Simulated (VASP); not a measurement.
Method: r2SCAN meta-GGA, VASP's PBE PAW potentials (set 64) (plane waves; VASP).

A VASP calculation is set up with these files.

INCAR:
```
ALGO=Normal
EDIFF=1E-6
EDIFFG=-0.01
ENCUT=520
IBRION=2
ISIF=3
ISMEAR=0
LASPH=.TRUE.
LCHARG=.FALSE.
LMIXTAU=.TRUE.
LREAL=.FALSE.
LWAVE=.FALSE.
METAGGA=R2SCAN
NELM=100
NSW=60
PREC=Accurate
SIGMA=0.05
SYSTEM=O
```

KPOINTS:
```
Automatic mesh
0
Gamma
13 13 13
0 0 0
```

POSCAR:
```
O
1
   -1.2599210000     1.2599210000     1.2599210000
    1.2599210000    -1.2599210000     1.2599210000
    1.2599210000     1.2599210000    -1.2599210000
O
1
Direct
  0.0000000000   0.0000000000   0.0000000000
```

POTCAR, in this order: O (PBE.64 set). Program: vasp_std.

Output

File OSZICAR:
```
       N       E                     dE             d eps       ncg     rms          rms(c)
DAV:   1     0.116907364232E+01    0.11691E+01   -0.37469E+03  1309   0.849E+02
DAV:   2    -0.576280028580E+01   -0.69319E+01   -0.63226E+01  1428   0.869E+01
DAV:   3    -0.578526975102E+01   -0.22469E-01   -0.21485E-01  1428   0.549E+00
DAV:   4    -0.578528277717E+01   -0.13026E-04   -0.13026E-04  1421   0.132E-01
DAV:   5    -0.578528278917E+01   -0.12005E-07   -0.12061E-07  1407   0.335E-03    0.110E+00
DAV:   6    -0.290625733511E+01    0.28790E+01   -0.12194E+00  1176   0.104E+01    0.706E-01
DAV:   7    -0.317502032185E+01   -0.26876E+00   -0.14469E-01  1176   0.426E+00    0.177E-01
DAV:   8    -0.318397770728E+01   -0.89574E-02   -0.99176E-03  1197   0.142E+00    0.458E-02
DAV:   9    -0.317770861178E+01    0.62691E-02   -0.17290E-03  1176   0.636E-01    0.504E-02
DAV:  10    -0.317932296035E+01   -0.16143E-02   -0.28081E-04  1218   0.201E-01    0.259E-02
DAV:  11    -0.317960468714E+01   -0.28173E-03   -0.17416E-04  1190   0.143E-01    0.214E-03
DAV:  12    -0.317960745853E+01   -0.27714E-05   -0.64758E-06  1344   0.340E-02    0.124E-03
DAV:  13    -0.317960711937E+01    0.33916E-06   -0.88657E-07  1246   0.115E-02
   1 F= -.31796071E+01 E0= -.31787132E+01  d E =-.317961E+01
       N       E                     dE             d eps       ncg     rms          rms(c)
DAV:   1    -0.337119597961E+01   -0.19159E+00   -0.52549E+00  1176   0.259E+01    0.292E+00
DAV:   2    -0.320603218266E+01    0.16516E+00   -0.31742E-01  1176   0.541E+00    0.112E+00
DAV:   3    -0.317915536185E+01    0.26877E-01   -0.85314E-02  1176   0.369E+00    0.117E-01
DAV:   4    -0.319359783001E+01   -0.14442E-01   -0.13940E-02  1176   0.163E+00    0.636E-02
DAV:   5    -0.319818666161E+01   -0.45888E-02   -0.16940E-03  1176   0.522E-01    0.179E-02
DAV:   6    -0.319821063794E+01   -0.23976E-04   -0.48134E-05  1211   0.106E-01    0.886E-03
DAV:   7    -0.319821145697E+01   -0.81904E-06   -0.50056E-05  1183   0.895E-02    0.541E-03
DAV:   8    -0.319823978915E+01   -0.28332E-04   -0.64980E-06  1190   0.341E-02    0.157E-03
DAV:   9    -0.319823798522E+01    0.18039E-05   -0.30693E-07   644   0.690E-03    0.243E-04
DAV:  10    -0.319823816785E+01   -0.18263E-06   -0.87957E-09   595   0.148E-03
   2 F= -.31982382E+01 E0= -.31974396E+01  d E =-.186310E-01
       N       E                     dE             d eps       ncg     rms          rms(c)
DAV:   1    -0.319980428728E+01   -0.15663E-02   -0.43932E-02  1176   0.233E+00    0.266E-01
DAV:   2    -0.319845503384E+01    0.13493E-02   -0.27267E-03  1176   0.502E-01    0.101E-01
DAV:   3    -0.319831302964E+01    0.14200E-03   -0.70027E-04  1176   0.342E-01    0.106E-02
DAV:   4    -0.319840804136E+01   -0.95012E-04   -0.11569E-04  1176   0.147E-01    0.567E-03
DAV:   5    -0.319845422053E+01   -0.46179E-04   -0.14839E-05  1176   0.479E-02    0.161E-03
DAV:   6    -0.319844990638E+01    0.43142E-05   -0.53776E-07  1197   0.110E-02    0.899E-04
DAV:   7    -0.319845103188E+01   -0.11255E-05   -0.45451E-07  1176   0.859E-03    0.374E-04
DAV:   8    -0.319845087878E+01    0.15309E-06   -0.17776E-08   588   0.186E-03
   3 F= -.31984509E+01 E0= -.31976175E+01  d E =-.188438E-01
```

**OUTCAR**
```
------------------------ aborting loop because EDIFF is reached ----------------------------------------
  FORCE on cell =-STRESS in cart. coord.  units (eV):
  Direction    XX          YY          ZZ          XY          YZ          ZX
  --------------------------------------------------------------------------------------
  Total        0.0007245      0.0007245      0.0007245     -0.0000000      0.0000000      0.0000000
  in kB        0.1555888      0.1555888      0.1555888     -0.0000000      0.0000000      0.0000000
  external PRESSURE =       0.1555888 kB  Pullay stress =       0.0000000 kB
  volume of cell :        7.46
      direct lattice vectors                 reciprocal lattice vectors
    -1.230920746  1.230920746  1.230920746     0.000000000  0.406199994  0.406199994
     1.230920746 -1.230920746  1.230920746     0.406199994  0.000000000  0.406199994
     1.230920746  1.230920746 -1.230920746     0.406199994  0.406199994  0.000000000
 POSITION                                       TOTAL-FORCE (eV/Angst)
 -----------------------------------------------------------------------------------
     -0.00000      0.00000      0.00000         0.000000      0.000000     -0.000000
 -----------------------------------------------------------------------------------
    total drift:                                0.000000      0.000000     -0.000000
  FREE ENERGIE OF THE ION-ELECTRON SYSTEM (eV)
  ---------------------------------------------------
  free  energy   TOTEN  =        -3.1984508788 eV

  energy  without entropy=       -3.1967840386  energy(sigma->0) =       -3.19761746

 reached required accuracy - stopping structural energy minimisation
```
(Selected blocks of OUTCAR.)

CONTCAR:
```
O
   1.00000000000000
    -1.2309207458446669    1.2309207458446669    1.2309207458446669
     1.2309207458446669   -1.2309207458446669    1.2309207458446669
     1.2309207458446669    1.2309207458446669   -1.2309207458446669
  O
     1
Direct
     0.0000000000000000    0.0000000000000000    0.0000000000000000
```

Energy and stress use the plane-wave basis of the starting cell.

The structure was generated: O was put into the bcc type (Im-3m), which need not be its known phase. Oxygen's known solid at ambient pressure is made of O2 molecules, so this crystal is hypothetical. This run relaxes it without spin polarisation, so magnetic states, which may lie lower, aren't tried. Symmetry was kept, so distortions that lower it aren't found.
